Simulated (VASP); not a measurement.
# SrLi2MgP2 (P-3m1) in VASP: notebook

Runs on SrLi2MgP2. Level: PBE. Tasks: single point, relaxation of cell and atoms.

Program: VASP 6.6.1. These are calculated values, not measurements. Logs are shortened: lines on timing, memory, paths and dates and some standing lists are left out, and cuts for length are marked.

**1. The cell of the first run**

Symmetry: P-3m1, No. 164, trigonal system. Conventional cell: a = 4.098 Å, b = 4.098 Å, c = 7.539 Å, α = 90.00°, β = 90.00°, γ = 120.00°. Within 3.1 Å of Li (site symmetry 3m) lie 3 P at 2.37 Å and 3 Mg at 3.03 Å and 3 Sr at 3.03 Å. Mg (site symmetry -3m) has 6 Li at 3.03 Å and 6 P at 3.03 Å and 2 Sr at 3.77 Å and 6 Mg at 4.10 Å within 4.1 Å. Within 4.1 Å of Sr (site symmetry -3m) lie 6 Li at 3.03 Å and 6 P at 3.03 Å and 2 Mg at 3.77 Å and 6 Sr at 4.10 Å. Within 3.1 Å of P (site symmetry 3m) lie 3 Li at 2.37 Å and 3 Sr at 3.03 Å and 3 Mg at 3.03 Å.

**2. Single point, PBE**

The input, INCAR:

```
SYSTEM = SrLi2MgP2
ALGO = Normal
EDIFF = 1E-6
ENCUT = 520
GGA = PE
ISIF = 2
ISMEAR = 0
LASPH = .True.
LCHARG = .False.
LREAL = .False.
LWAVE = .False.
NBANDS = 23
NELM = 60
PREC = Accurate
SIGMA = 0.1
```

The input, KPOINTS:

```
k-points
0
Gamma
  6 6 4
  0 0 0
```

The input, POSCAR:

```
SrLi2MgP2
1.0
    4.0983800000      0.0000000000      0.0000000000
   -2.0491900000      3.5493000000      0.0000000000
    0.0000000000      0.0000000000      7.5392100000
Li Mg Sr P
2 1 1 2
Direct
    0.3333333300      0.6666666700      0.2500000000
    0.6666666700      0.3333333300      0.7500000000
    0.0000000000      0.0000000000      0.0000000000
    0.0000000000      0.0000000000      0.5000000000
    0.3333333300      0.6666666700      0.7500000000
    0.6666666700      0.3333333300      0.2500000000
```

Potentials or basis: VASP PAW PBE potentials, release 64 (Li_sv, Mg, Sr_sv, P).

Command:

```sh
$ cat potpaw_PBE.64/Li_sv/POTCAR potpaw_PBE.64/Mg/POTCAR potpaw_PBE.64/Sr_sv/POTCAR potpaw_PBE.64/P/POTCAR > POTCAR
$ mpirun -np 1 vasp_std > vasp.out
```

OUTCAR:

```text
SYSTEM = SrLi2MgP2
   EDIFF = 1E-6
   ENCUT = 520
   GGA = PE
   ISIF = 2
   ISMEAR = 0
   LASPH = .True.
   LREAL = .False.
   NELM = 60
   PREC = Accurate

 ion  position               nearest neighbor table
   1  0.333  0.667  0.250-   6 2.37   6 2.37   6 2.37   4 3.03   3 3.03   3 3.03   4 3.03   4 3.03
                             3 3.03
   2  0.667  0.333  0.750-   5 2.37   5 2.37   5 2.37   3 3.03   4 3.03   3 3.03   4 3.03   3 3.03
                             4 3.03
   3  0.000  0.000  0.000-   1 3.03   5 3.03   2 3.03   6 3.03   5 3.03   6 3.03   1 3.03   2 3.03
                             2 3.03   6 3.03   1 3.03   5 3.03   4 3.77   4 3.77
   4  0.000  0.000  0.500-   1 3.03   5 3.03   2 3.03   6 3.03   5 3.03   6 3.03   1 3.03   2 3.03
                             2 3.03   6 3.03   1 3.03   5 3.03   3 3.77   3 3.77
   5  0.333  0.667  0.750-   2 2.37   2 2.37   2 2.37   4 3.03   3 3.03   4 3.03   3 3.03   4 3.03
                             3 3.03
   6  0.667  0.333  0.250-   1 2.37   1 2.37   1 2.37   3 3.03   4 3.03   4 3.03   3 3.03   3 3.03
                             4 3.03

  LATTYP: Found a hexagonal cell.
 ALAT       =     4.0983800000
 C/A-ratio  =     1.8395585573

  Lattice vectors:

 A1 = (   4.0983800000,   0.0000000000,   0.0000000000)
 A2 = (  -2.0491900000,   3.5493000000,   0.0000000000)
 A3 = (   0.0000000000,   0.0000000000,   7.5392100000)

Analysis of symmetry for initial positions (statically):
=====================================================================
 Subroutine PRICEL returns:
 Original cell was already a primitive cell.

 Routine SETGRP: Setting up the symmetry group for a
 hexagonal supercell.

 Subroutine GETGRP returns: Found 12 space group operations
 (whereof 12 operations were pure point group operations)
 out of a pool of 24 trial point group operations.

The static configuration has the point symmetry D_3d.

Analysis of symmetry for dynamics (positions and initial velocities):
=====================================================================
 Subroutine PRICEL returns:
 Original cell was already a primitive cell.

 Routine SETGRP: Setting up the symmetry group for a
 hexagonal supercell.

 Subroutine GETGRP returns: Found 12 space group operations
 (whereof 12 operations were pure point group operations)
 out of a pool of 24 trial point group operations.

The dynamic configuration has the point symmetry D_3d.

 Subroutine INISYM returns: Found 12 space group operations
 (whereof 12 operations are pure point group operations),
 and found     1 'primitive' translations

----------------------------------------------------------------------------------------

                                     Primitive cell

  volume of cell :     109.6682

  direct lattice vectors                    reciprocal lattice vectors
     4.098380000  0.000000000  0.000000000     0.243998848  0.140872848  0.000000000
    -2.049190000  3.549300000  0.000000000     0.000000000  0.281745696  0.000000000
     0.000000000  0.000000000  7.539210000     0.000000000  0.000000000  0.132639892

  length of vectors
     4.098380000  4.098378966  7.539210000     0.281745625  0.281745696  0.132639892

  position of ions in fractional coordinates (direct lattice)
     0.333333330  0.666666670  0.250000000
     0.666666670  0.333333330  0.750000000
     0.000000000  0.000000000  0.000000000
     0.000000000  0.000000000  0.500000000
     0.333333330  0.666666670  0.750000000
     0.666666670  0.333333330  0.250000000

  ion indices of the primitive-cell ions
   primitive index   ion index
                 1           1
                 2           2
                 3           3
                 4           4
                 5           5
                 6           6

----------------------------------------------------------------------------------------

 KPOINTS: k-points

Automatic generation of k-mesh.
 Grid dimensions read from file:
 generate k-points for:    6    6    4

 Generating k-lattice:

  Cartesian coordinates                     Fractional coordinates (reciprocal lattice)
     0.040666475  0.023478808  0.000000000     0.166666667  0.000000000  0.000000000
     0.000000000  0.046957616  0.000000000     0.000000000  0.166666667  0.000000000
     0.000000000  0.000000000  0.033159973     0.000000000  0.000000000  0.250000000

  Length of vectors
     0.046957604  0.046957616  0.033159973

  Shift w.r.t. Gamma in fractional coordinates (k-lattice)
     0.000000000  0.000000000  0.000000000

 Subroutine IBZKPT returns following result:
 ===========================================

 Found     24 irreducible k-points:

 Following reciprocal coordinates:
            Coordinates               Weight
  0.000000  0.000000  0.000000      1.000000
  0.166667  0.000000  0.000000      6.000000
  0.333333 -0.000000  0.000000      6.000000
  0.500000  0.000000  0.000000      3.000000
  0.166667  0.166667  0.000000      6.000000
  0.333333  0.166667  0.000000     12.000000
[... 16 lines left out ...]
  0.333333  0.166667  0.500000     12.000000
  0.333333  0.333333  0.500000      2.000000
   k-points           NKPTS =     24   k-points in BZ     NKDIM =     24   number of bands    NBANDS=     23
   number of dos      NEDOS =    301   number of ions     NIONS =      6
   total plane-waves  NPLWV =  50400
   dimension x,y,z NGX =    30 NGY =   30 NGZ =   56
   dimension x,y,z NGXF=    60 NGYF=   60 NGZF=  112
   ions per type =               2   1   1   2
   NGX,Y,Z   is equivalent  to a cutoff of  12.17, 12.17, 12.35 a.u.
   NGXF,Y,Z  is equivalent  to a cutoff of  24.34, 24.34, 24.70 a.u.
 SYSTEM =  SrLi2MgP2
   PREC   = accura    normal or accurate (medium, high low for compatibility)
   ISTART =      0    job   : 0-new  1-cont  2-samecut
   ICHARG =      2    charge: 1-file 2-atom 10-const
   ISPIN  =      1    spin polarized calculation?
   LNONCOLLINEAR =      F non collinear calculations
   LSORBIT =      F    spin-orbit coupling
   LASPH  =      T    aspherical Exc in radial PAW
   ENCUT  =  520.0 eV  38.22 Ry    6.18 a.u.   7.62  7.62 14.02*2*pi/ulx,y,z
   NELM   =     60;   NELMIN=  2; NELMDL= -5     # of ELM steps
   EDIFF  = 0.1E-05   stopping-criterion for ELM
   LREAL  =      F    real-space projection
   EDIFFG = 0.1E-04   stopping-criterion for IOM
   NSW    =      0    number of steps for IOM
   IBRION =     -1    ionic relax: 0-MD 1-quasi-New 2-CG
   NFREE  =      0    steps in history (QN), initial steepest desc. (CG)
   ISIF   =      2    stress and relaxation
   ISYM   =      2    0-nonsym 1-usesym 2-fastsym
   POTIM  = 0.5000    time-step for ionic-motion
   TEBEG  =    0.0;   TEEND  =   0.0 temperature during run
   PSTRESS=    0.0 pullay stress
   NELECT =      28.0000    total number of electrons
   NUPDOWN=      -1.0000    fix difference up-down
   EMIN   =  10.00;   EMAX   =-10.00  energy-range for DOS
   EFERMI =   0.00;   METHOD = LEGACY
   ISMEAR =     0;   SIGMA  =   0.10  broadening in eV -4-tet -1-fermi 0-gaus
   EFERMI_NEDOS =   21; number of points for ismear=-14 and -15
   IALGO  =     38    algorithm
   IMIX   =      4    mixing-type and parameters
     AMIX     =   0.40;   BMIX     =  1.00
     AMIX_MAG =   1.60;   BMIX_MAG =  1.00
  volume/ion in A,a.u.               =      18.28       123.35
  Fermi-wavevector in a.u.,A,eV,Ry     =   1.038566  1.962604 14.675495  1.078618
  Thomas-Fermi vector in A             =   2.173056
   LORBIT       =      0    0 simple, 1 ext, 2 COOP (PROOUT), +10 PAW based schemes
   GGA     = PE    functional components
   LHFCALC =     F    Hartree Fock is set to
   AEXX    =    0.0000 exact exchange contribution
   IVDW    =     0    specifies the selected vdW correction
   LEPSILON=     F    determine dielectric tensor
   LRPA    =     F    only Hartree local field effects (RPA)
 non-spin polarized calculation
 Gauss-broadening in eV      SIGMA  =   0.10
  energy-cutoff  :      520.00
  volume of cell :      109.67
 maximum number of plane-waves:      3004
   NGX = 15   NGY = 15   NGZ = 29

 number of electron      27.9999989 magnetization

 Free energy of the ion-electron system (eV)
  ---------------------------------------------------
  ext. energy  EPLUGINS =         0.00000000
  ---------------------------------------------------
  free energy    TOTEN  =       -21.94046805 eV

  energy without entropy =      -21.94046805  energy(sigma->0) =      -21.94046805

 E-fermi :   4.0419     XC(G=0):  -9.3024

 val. band max:        3.6310682241   @ k =   0.0000   0.0000   0.0000
 cond. band min:       4.5200131290   @ k =   0.5000   0.0000   0.5000
 fundamental gap:      0.8889449050
 Fermi energy:         4.0418781957

 k-point     1 :       0.0000    0.0000    0.0000
  band No.  band energies     occupation
      1     -41.5547      2.00000
      2     -41.5543      2.00000
      3     -30.6604      2.00000
      4     -12.9006      2.00000
      5     -12.6903      2.00000
      6     -12.6903      2.00000
[... 15 lines left out ...]
     22       8.2988      0.00000
     23       8.2988      0.00000

 k-point     2 :       0.1667    0.0000    0.0000
  band No.  band energies     occupation
      1     -41.5544      2.00000
      2     -41.5542      2.00000
      3     -30.6553      2.00000
      4     -12.8767      2.00000
      5     -12.7809      2.00000
      6     -12.7089      2.00000
[... 15 lines left out ...]
     22       9.6111      0.00000
     23       9.6197      0.00000

 k-point     3 :       0.3333   -0.0000    0.0000
  band No.  band energies     occupation
      1     -41.5540      2.00000
      2     -41.5539      2.00000
      3     -30.6450      2.00000
      4     -12.9556      2.00000
      5     -12.8258      2.00000
      6     -12.7457      2.00000
[... 15 lines left out ...]
     22       9.4536      0.00000
     23      10.6910      0.00000
[... 495 lines left out ...]
 k-point    23 :       0.3333    0.1667    0.5000
  band No.  band energies     occupation
      1     -41.5538      2.00000
      2     -41.5538      2.00000
      3     -30.6399      2.00000
      4     -12.9930      2.00000
      5     -12.8149      2.00000
      6     -12.7992      2.00000
[... 15 lines left out ...]
     22      10.2783      0.00000
     23      10.7286      0.00000

 k-point    24 :       0.3333    0.3333    0.5000
  band No.  band energies     occupation
      1     -41.5537      2.00000
      2     -41.5537      2.00000
      3     -30.6373      2.00000
      4     -12.9292      2.00000
      5     -12.9292      2.00000
      6     -12.7900      2.00000
[... 15 lines left out ...]
     22      10.5878      0.00000
     23      10.5878      0.00000

------------------------ aborting loop because EDIFF is reached ----------------------------------------

  FORCE on cell =-STRESS in cart. coord.  units (eV):
  Direction    XX          YY          ZZ          XY          YZ          ZX
  --------------------------------------------------------------------------------------
  -------------------------------------------------------------------------------------
  Total        4.1096285      4.1096258     -0.6358492     -0.0000000     -0.0000000      0.0000000
  in kB       60.0388519     60.0388115     -9.2893207     -0.0000000     -0.0000000      0.0000000
  external PRESSURE =      36.9294476 kB  Pullay stress =       0.0000000 kB

 VOLUME and BASIS-vectors are now :
 -----------------------------------------------------------------------------
  energy-cutoff  :      520.00
  volume of cell :      109.67
      direct lattice vectors                 reciprocal lattice vectors
     4.098380000  0.000000000  0.000000000     0.243998848  0.140872848  0.000000000
    -2.049190000  3.549300000  0.000000000     0.000000000  0.281745696  0.000000000
     0.000000000  0.000000000  7.539210000     0.000000000  0.000000000  0.132639892

 POSITION                                       TOTAL-FORCE (eV/Angst)
 -----------------------------------------------------------------------------------
     -0.00000      2.36620      1.88480         0.000000     -0.000000     -0.711483
      2.04919      1.18310      5.65441        -0.000000      0.000000      0.711483
      0.00000      0.00000      0.00000        -0.000000      0.000000      0.000000
      0.00000      0.00000      3.76960        -0.000000      0.000000      0.000000
     -0.00000      2.36620      5.65441        -0.000000      0.000000      0.938568
      2.04919      1.18310      1.88480         0.000000     -0.000000     -0.938568
 -----------------------------------------------------------------------------------
    total drift:                               -0.000000     -0.000000      0.000000

  FREE ENERGIE OF THE ION-ELECTRON SYSTEM (eV)
  ---------------------------------------------------
  free  energy   TOTEN  =       -21.9404680479 eV

  energy  without entropy=      -21.9404680479  energy(sigma->0) =      -21.94046805
```

Run time: 49 s. Hardware: 1 thread of Intel Xeon Platinum 8375C at 2.90GHz (Ice Lake), shared host; peak memory 0.25 GiB.

What came out:

| Item | Value |
| --- | --- |
| Free energy | -21.9405 eV |
| Largest force | 0.939 eV/Å |
| Band gap on the k mesh | 0.89 eV (least direct gap 1.48 eV) |

Forces in eV/Å, atoms in the order of the input:
```
Li   0.000  0.000 -0.711
Li   0.000  0.000  0.711
Mg   0.000  0.000  0.000
Sr   0.000  0.000  0.000
P    0.000  0.000  0.939
P    0.000  0.000 -0.939
```

Caveat: the cutoff is under 1.25 times the usual one of these potentials, so pressure, stress and relaxed cells hold a basis-set (Pulay) error. A k mesh can miss the band edges.

(Part 1 of 2 ends here.)
